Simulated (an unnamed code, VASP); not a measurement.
# AlNF in VASP and in the unnamed code

The input INCAR:

```
ALGO     = Normal         # electronic algorithm
DIPOL    = 0.5 0.5 0.273
EDIFF    = 1E-6           # SCF threshold, eV
ENCUT    = 520            # plane-wave cutoff, eV
GGA      = PE             # functional
IDIPOL   = 3            
ISIF     = 2              # what is computed and relaxed
ISMEAR   = 0              # smearing method
ISPIN    = 2              # spin polarisation
IVDW     = 12             # dispersion correction
LASPH    = T              # aspherical terms in the spheres
LCHARG   = F              # write CHGCAR
LDIPOL   = T            
LORBIT   = 11             # projections on sites
LREAL    = F              # projectors in reciprocal space
LWAVE    = F              # write WAVECAR
MAGMOM   = 0 0 1          # initial moments
NBANDS   = 18             # bands
NELM     = 150            # most SCF steps
PREC     = Accurate       # precision mode
SIGMA    = 0.05           # smearing width, eV
```

Contents of KPOINTS:

```
k-points
0
Gamma
  9 9 1
```

POSCAR

```
AlNF
1.0
    3.1214342925      0.0000000000      0.0000000000
   -1.5607171463      2.7032413935      0.0000000000
    0.0000000000      0.0000000000     17.0000000000
Al N F
1 1 1
Direct
    0.3333333333      0.6666666667      0.2352941176
    0.6666666667      0.3333333333      0.2352941176
    1.1111111111     -0.1111111111      0.3488235294
```

Input for the unnamed code:

```yaml
crystal:
  lattice:
    - [3.1214342925, 0.0, 0.0]
    - [-1.5607171463, 2.7032413935, 0.0]
    - [0.0, 0.0, 17.0]
  atoms:
    - { symbol: Al, position: [0.3333333333, 0.6666666667, 0.2352941176] }
    - { symbol: "N", position: [0.6666666667, 0.3333333333, 0.2352941176] }
    - { symbol: F, position: [1.1111111111, -0.1111111111, 0.3488235294], spin: 1.0 }
basis:
  ecutwfc: 420
kpoints:
  mp_grid: { grid: [9, 9, 1] }
hamiltonian:
  xc: pbe
  dispersion: d3bj
scf:
  occupations: { method: gaussian, width: 0.05 }
output:
  forces: true
  eigenvalues: true
  populations: true
magnetization:
  spin_polarized: true
efield:
  axis: 3
  dipole_correction: true
  ramp_width: 0.04
```

Alike in both runs: task single point; functional PBE; dispersion D3(BJ); k mesh 9 × 9 × 1; occupations gaussian, width 0.05 eV; collinear spin.

|  | VASP | unnamed code |
| --- | --- | --- |
| version | VASP 6.6.1 | unnamed code |
| potentials or method | VASP PAW PBE potentials, release 64 (Al, N, F) | scalar-relativistic, plane waves, PAW |
| plane-wave cutoff (eV) | 520 | 420 |
| valence electrons in the cell | 15 | 15 |

The unnamed code gave:

| Property | Result |
| --- | --- |
| gap on the k mesh at the Fermi level (eV) | none |
| rms of the force components (eV/Å) | 1.500 |
| net moment per atom (μB) | 0.33 |
| size of the moment on the site where the two differ most (μB) | 0.50 |
| work function, face that differs most (eV) | 4.27 |

Question: Which values does VASP return?

Answer: gap on the k mesh at the Fermi level (eV): none; rms of the force components (eV/Å): 1.498; net moment per atom (μB): 0.33; size of the moment on the site where the two differ most (μB): 0.46; work function, face that differs most (eV): 4.33.

Site moments also hang on the region over which each program counts them. Atom by atom the forces differ by 0.005 eV/Å (rms over components). A gap of «none» marks a metal or a gap that the smearing closes. The functional is the same, so the differences come from potentials, cutoffs and numerics.

Time and hardware:

|  | VASP | unnamed code |
| --- | --- | --- |
| wall time | not given | 20 s |
| run on | 1 core | 1 thread |
| processor | AMD EPYC 9R14 (Zen 4) | Arm Neoverse V1 |
| launch command | `mpirun -np 1 vasp_std > vasp.out` | `dft run input.yaml --threads 1 --pin off --max-ram 3072MiB --backend cpu --events-out ev --progress --plain --runs-dir out` |

Each run was timed once on a host shared with other jobs, which can slow it. A run may also have computed things that aren't shown. The unnamed code was a development build.
